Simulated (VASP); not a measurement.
Given:

```xyz
3
Lattice="0.0000 2.4568 2.4568 2.4568 0.0000 2.4568 2.4568 2.4568 0.0000" Properties=species:S:1:pos:R:3 pbc="T T T"
Hf     0.0000     0.0000     0.0000
O      1.2284     1.2284     1.2284
O      3.6852     3.6852     3.6852
```

The numbers are results of PBEsol GGA, VASP's PBE PAW potentials (set 64) (plane waves; VASP 6.6.1), not measurements. Run with 620 eV cut-off, 8×8×8 Γ-centred mesh, Gaussian smearing of 0.050 eV, potentials Hf_pv O.

Energy and stress use the plane-wave basis of the starting cell.

Task: The ions, cell shape and volume at an external pressure of 30.0 GPa are relaxed. Which structure does the run end with?

Result: 
```xyz
3
Lattice="0.0000 2.4351 2.4351 2.4351 0.0000 2.4351 2.4351 2.4351 0.0000" Properties=species:S:1:pos:R:3 pbc="T T T"
Hf     0.0000     0.0000     0.0000
O      1.2175     1.2175     1.2175
O      3.6526     3.6526     3.6526
```
Space group Fm-3m (225), at a tolerance of 0.03 Å.

Task: How do energy and volume change from the first to the last step?

Result: The energy (σ→0) changes by +40.0 meV/atom and the volume by -2.6 %, in 3 ionic steps.

```
step  E(σ→0) (eV)  max force (eV/Å)  pressure (GPa)  volume (Å³)
----  -----------  ----------------  --------------  -----------
1        -31.5238             0.000           19.80        29.66
2        -30.9018             0.000           59.25        27.04
3        -31.4038             0.000           29.74        28.88
```

The compound is HfO2 in the fluorite structure, the high-temperature cubic form, which is unstable at 0 K; the monoclinic form is the stable one at ambient pressure, and denser orthorhombic forms replace it under compression. This run relaxes it under an external pressure of 30 GPa. Symmetry was kept, so distortions that lower it aren't found.
